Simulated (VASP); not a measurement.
**Al2Pt: Pt into a neighbouring Pt vacancy**

How hard is this move in Al2Pt: Pt into a neighbouring Pt vacancy? Both ends are relaxed first, then a band of images between them. The start is a cell from a database of measured crystal structures.

Method: PBEsol; plane waves and PAW (Pt, Al), in VASP 6.6.1.

The database entry behind the starting cell differs from later determinations by our own check (0.1 to 0.3 % short, probably kX units), so it need not match the best structure at ambient conditions.

**1. The host crystal**

The structure is cubic, space group Fm-3m (No. 225). The conventional cell has a = 5.910 Å, b = 5.910 Å, c = 5.910 Å, α = 90.00°, β = 90.00°, γ = 90.00°. Nearest to Pt lie 8 Al at 2.56 Å. Nearest to Al lie 4 Pt at 2.56 Å. Farther neighbours are not listed.

Structure file:

```cif
data_structure
_symmetry_space_group_name_H-M 'Fm-3m'
_symmetry_Int_Tables_number 225
_cell_length_a 5.9100
_cell_length_b 5.9100
_cell_length_c 5.9100
_cell_angle_alpha 90.000
_cell_angle_beta 90.000
_cell_angle_gamma 90.000
_cell_volume 206.43
loop_
_atom_site_label
_atom_site_type_symbol
_atom_site_symmetry_multiplicity
_atom_site_Wyckoff_symbol
_atom_site_fract_x
_atom_site_fract_y
_atom_site_fract_z
_atom_site_occupancy
Pt1 Pt 4 a 0.00000 0.00000 0.00000 1
Al1 Al 8 c 0.25000 0.25000 0.75000 1
```

**2. Relax the host**

The later steps need the crystal at this functional's own lattice; a raised cutoff keeps the stress reliable while the cell changes.

Input file INCAR:

```
SYSTEM = Al2Pt
PREC = Accurate
ENCUT = 350
EDIFF = 1E-06
NELM = 120
ISMEAR = 1
SIGMA = 0.15
LREAL = .FALSE.
ALGO = Normal
GGA = PS
NBANDS = 14
LASPH = .TRUE.
LORBIT = 11
LWAVE = .FALSE.
LCHARG = .FALSE.
KPAR = 3
IBRION = 2
NSW = 40
ISIF = 3
EDIFFG = -0.02
POTIM = 0.4
```

Input file POSCAR:

```
Al2Pt
1.0
    0.0000000000      2.9550000000      2.9550000000
    2.9550000000      0.0000000000      2.9550000000
    2.9550000000      2.9550000000      0.0000000000
Pt Al
1 2
Direct
    0.0000000000      0.0000000000      0.0000000000
    0.7500000000      0.7500000000      0.7500000000
    0.2500000000      0.2500000000      0.2500000000
```

Input file KPOINTS:

```
Automatic mesh
0
Gamma
7 7 7
0 0 0
```

PAW data sets: Pt and Al (PBE family, release 64).

On the command line:

```
$ mpirun -np 3 vasp_std
```

Log:

```text
[banner, memory and clock lines left out]
running    3 mpi-ranks, on    1 nodes
 distrk:  each k-point on    1 cores,    3 groups
 distr:  one band on    1 cores,    1 groups

 POSCAR found type information on POSCAR PtAl
 POSCAR found :  2 types and       3 ions
|                                                                             |
|               ----> ADVICE to this user running VASP <----                  |
|                                                                             |
|     You enforced a specific xc type in the INCAR file but a different       |
|     [... a line on the potential file left out ...]
|     I HOPE YOU KNOW WHAT YOU ARE DOING!                                     |
|                                                                             |

 LDA part: xc-table for (Slater+PW92), standard interpolation
 POSCAR, INCAR and KPOINTS ok, starting setup
 FFT: planning ... GRIDC
 FFT: planning ... GRID_SOFT
 FFT: planning ... GRID
 WAVECAR not read
 entering main loop
       N       E                     dE             d eps       ncg     rms          rms(c)
DAV:   1     0.340046523219E+02    0.34005E+02   -0.52068E+03   584   0.691E+02
DAV:   2    -0.172867498984E+02   -0.51291E+02   -0.45849E+02   658   0.143E+02
DAV:   3    -0.184039539098E+02   -0.11172E+01   -0.11098E+01   730   0.209E+01
DAV:   4    -0.184119483431E+02   -0.79944E-02   -0.79938E-02   650   0.213E+00
DAV:   5    -0.184120757494E+02   -0.12741E-03   -0.12741E-03   722   0.275E-01    0.889E+00
DAV:   6    -0.178860924667E+02    0.52598E+00   -0.22843E+00   632   0.139E+01    0.220E+00
DAV:   7    -0.177911694027E+02    0.94923E-01   -0.17762E-01   614   0.399E+00    0.165E+00
DAV:   8    -0.177531120838E+02    0.38057E-01   -0.33015E-02   652   0.150E+00    0.264E-01
DAV:   9    -0.177528854884E+02    0.22660E-03   -0.15964E-03   710   0.347E-01    0.169E-01
DAV:  10    -0.177529401749E+02   -0.54687E-04   -0.19506E-04   656   0.111E-01    0.191E-02
DAV:  11    -0.177529356832E+02    0.44917E-05   -0.14823E-05   698   0.374E-02    0.809E-03
DAV:  12    -0.177529357965E+02   -0.11331E-06   -0.14467E-06   502   0.820E-03
   1 F= -.17752936E+02 E0= -.17751721E+02  d E =-.177529E+02
 curvature:   0.00 expect dE= 0.000E+00 dE for cont linesearch  0.000E+00
 trial: gam= 0.00000 g(F)=  0.141E-45 g(S)=  0.512E-02 ort = 0.000E+00 (trialstep = 0.100E+01)
 search vector abs. value=  0.512E-02
 bond charge predicted
       N       E                     dE             d eps       ncg     rms          rms(c)
DAV:   1    -0.177852516966E+02   -0.32316E-01   -0.40796E-01   608   0.602E+00    0.114E+00
DAV:   2    -0.177559964977E+02    0.29255E-01   -0.13969E-01   626   0.365E+00    0.314E-01
DAV:   3    -0.177539768443E+02    0.20197E-02   -0.66623E-03   620   0.799E-01    0.864E-02
DAV:   4    -0.177537721649E+02    0.20468E-03   -0.66977E-04   626   0.135E-01    0.326E-02
DAV:   5    -0.177537711378E+02    0.10270E-05   -0.82905E-05   662   0.877E-02    0.209E-02
DAV:   6    -0.177537740901E+02   -0.29522E-05   -0.16132E-05   602   0.320E-02    0.237E-03
DAV:   7    -0.177537739777E+02    0.11238E-06   -0.39109E-07   324   0.565E-03
   2 F= -.17753774E+02 E0= -.17752459E+02  d E =-.838181E-03
 trial-energy change:   -0.000838  1 .order   -0.000728   -0.005123    0.003667
 step:   0.6009(harm=  0.5828)  dis= 0.00000  next Energy=   -17.754499 (dE=-0.156E-02)
 bond charge predicted
       N       E                     dE             d eps       ncg     rms          rms(c)
DAV:   1    -0.177595134146E+02   -0.57393E-02   -0.64963E-02   608   0.240E+00    0.441E-01
DAV:   2    -0.177548479223E+02    0.46655E-02   -0.21937E-02   620   0.145E+00    0.121E-01
DAV:   3    -0.177545465094E+02    0.30141E-03   -0.99269E-04   608   0.307E-01    0.385E-02
DAV:   4    -0.177545092394E+02    0.37270E-04   -0.10046E-04   620   0.515E-02    0.136E-02
DAV:   5    -0.177545087340E+02    0.50538E-06   -0.12545E-05   668   0.340E-02    0.854E-03
DAV:   6    -0.177545083436E+02    0.39041E-06   -0.21935E-06   504   0.124E-02
   3 F= -.17754508E+02 E0= -.17753232E+02  d E =-.157255E-02
 curvature:  -0.29 expect dE=-0.151E-06 dE for cont linesearch -0.151E-06
 trial: gam= 0.00000 g(F)=  0.154E-45 g(S)=  0.518E-06 ort =-0.515E-04 (trialstep = 0.920E+00)
 search vector abs. value=  0.518E-06
 reached required accuracy - stopping structural energy minimisation
```

Wall time 10 s (3 MPI ranks of AMD EPYC 7R32 (Zen 2), shared host); peak memory 0.39 GiB.

The logs omit lines about the potential files and the build; timing stands in the text.

Parts of OUTCAR (step 2):

```text
ion  position               nearest neighbor table
   1  0.000  0.000  0.000-   2 2.56   2 2.56   2 2.56   2 2.56   3 2.56   3 2.56   3 2.56   3 2.56

  LATTYP: Found a face centered cubic cell.
 ALAT       =     5.9100000000

 Subroutine GETGRP returns: Found 48 space group operations
 (whereof 48 operations were pure point group operations)

The static configuration has the point symmetry O_h .

 Found     20 irreducible k-points:

   k-points           NKPTS =     20   k-points in BZ     NKDIM =     20   number of bands    NBANDS=     14

   dimension x,y,z NGX =    28 NGY =   28 NGZ =   28
   dimension x,y,z NGXF=    56 NGYF=   56 NGZF=   56

   ENCUT  =  350.0 eV  25.72 Ry    5.07 a.u.   6.37  6.37  6.37*2*pi/ulx,y,z

   NELECT =      16.0000    total number of electrons

 k-points in reciprocal lattice and weights: Automatic mesh
   0.00000000  0.00000000  0.00000000       0.003
   0.14285714  0.00000000  0.00000000       0.023
   0.28571429  0.00000000  0.00000000       0.023
   0.42857143  0.00000000  0.00000000       0.023
   0.14285714  0.14285714  0.00000000       0.017
   0.28571429  0.14285714  0.00000000       0.070
   0.42857143  0.14285714  0.00000000       0.070
  -0.42857143  0.14285714  0.00000000       0.070
  -0.28571429  0.14285714  0.00000000       0.070
[...]
-0.42857143  0.42857143  0.14285714       0.070
  -0.28571429  0.42857143  0.14285714       0.070

 average (electrostatic) potential at core
       1 -66.4126       2 -72.0233       3 -72.0233

 E-fermi :   7.8706

 k-point     1 :       0.0000    0.0000    0.0000
  band No.  band energies     occupation
    ...
      2       2.7848      2.00000
      3       2.7848      2.00000
      4       2.7848      2.00000
      5       4.1466      2.00000
      6       4.1466      2.00000
      7      10.9489      0.00000
      8      11.6923      0.00000
      9      11.6923      0.00000
     10      11.6923      0.00000
     11      13.3648      0.00000
    ...

 k-point     2 :       0.1429    0.0000    0.0000
  band No.  band energies     occupation
    ...
      2       2.6268      2.00000
      3       2.8746      2.00000
      4       2.8746      2.00000
      5       4.1193      2.00000
      6       4.1193      2.00000
      7       9.1564     -0.00000
      8      11.0263      0.00000
      9      11.0263      0.00000
     10      11.3292      0.00000
     11      13.7457      0.00000
    ...

 k-point     3 :       0.2857    0.0000    0.0000
  band No.  band energies     occupation
    ...
      3       3.0384      2.00000
      4       3.0384      2.00000
      5       4.1544      2.00000
      6       4.1544      2.00000
      7       6.3365      2.00000
      8       9.8903     -0.00000
      9       9.8903     -0.00000
     10      11.7470      0.00000
     11      13.2840      0.00000
     12      13.3093      0.00000
    ...

  Total        0.0036649      0.0036649      0.0036649     -0.0000000      0.0000000      0.0000000
  in kB        0.1147490      0.1147490      0.1147490     -0.0000000      0.0000000      0.0000000
  external PRESSURE =       0.1147490 kB  Pullay stress =       0.0000000 kB

  energy-cutoff  :      350.00
  volume of cell :       51.17
      direct lattice vectors                 reciprocal lattice vectors
    -0.000000000  2.946678090  2.946678090    -0.169682600  0.169682600  0.169682600
     2.946678090  0.000000000  2.946678090     0.169682600 -0.169682600  0.169682600
     2.946678090  2.946678090  0.000000000     0.169682600  0.169682600 -0.169682600

 POSITION                                       TOTAL-FORCE (eV/Angst)
 -----------------------------------------------------------------------------------
      0.00000      0.00000      0.00000        -0.000000      0.000000     -0.000000
      4.42002      4.42002      4.42002         0.000000      0.000000      0.000000
      1.47334      1.47334      1.47334        -0.000000     -0.000000     -0.000000
 -----------------------------------------------------------------------------------
    total drift:                               -0.000000     -0.000000      0.000000

  FREE ENERGIE OF THE ION-ELECTRON SYSTEM (eV)
  ---------------------------------------------------
  free  energy   TOTEN  =       -17.7545083436 eV

  energy  without entropy=      -17.7506797224  energy(sigma->0) =      -17.75323214

 reached required accuracy - stopping structural energy minimisation

 total charge
# of ion       s       p       d       tot
------------------------------------------
    1        0.836   0.730   8.165   9.732
    2        0.401   0.367   0.000   0.768
    3        0.401   0.367   0.000   0.768
--------------------------------------------------
tot          1.639   1.464   8.165  11.268

[... 3 further parts left out ...]
```

The k-mesh is coarse for a metal. The PAW data sets were made with PBE, which is usual practice but a small mismatch for other functionals. The run keeps the 48 symmetry operations of its start, so it cannot find a distortion of lower symmetry.

Step by step:

| step | energy less that of the first step (eV) | largest force (eV/Å) | pressure (GPa) | volume (Å³) |
| --- | --- | --- | --- | --- |
| 1 | 0.0000 | 0.0000 | -1.13 | 51.61 |
| 2 | -0.0008 | 0.0000 | 0.82 | 50.88 |
| 3 | -0.0016 | 0.0000 | 0.01 | 51.17 |

| conventional cell, symmetrised | before | after | change |
| --- | --- | --- | --- |
| a (Å) | 5.910 | 5.893 | -0.3 % |
| b (Å) | 5.910 | 5.893 | -0.3 % |
| c (Å) | 5.910 | 5.893 | -0.3 % |
| volume (Å³/atom) | 17.20 | 17.06 | -0.8 % |

The relaxed structure:

```
Pt Al
1.0
     0.00000    2.94668    2.94668
     2.94668    0.00000    2.94668
     2.94668    2.94668    0.00000
Pt Al
1 2
Direct
  0.00000 0.00000 0.00000
  0.75000 0.75000 0.75000
  0.25000 0.25000 0.25000
```

This step gave:

```yaml
electronic_cycles: 25
electrons: 16
free_energy_toten: -17.75 eV
energy_at_zero_smearing: -17.75 eV
fermi_energy: 7.871 eV
labelled_metallic_from_the_levels_on_this_mesh: yes
```

The run ended after 3 ionic steps, 0.002 eV below its first step, once forces and stress met EDIFFG = -0.02.

[end of part 1 of 4]

[Lines on the potential files, build, host, timing and source positions are cut from VASP's logs without a mark.]

[Logs are printed without paths, hosts, clocks, repeated set-up lines and the standing remarks that a program may print on its own settings, such as how far it seeks lower states.]

[Hosts, paths, dates, database ids (printed as entryN), source tags and the programs' standing remarks are cut or masked in the printed files.]

[Runs that stopped without an error message from VASP are left out.]
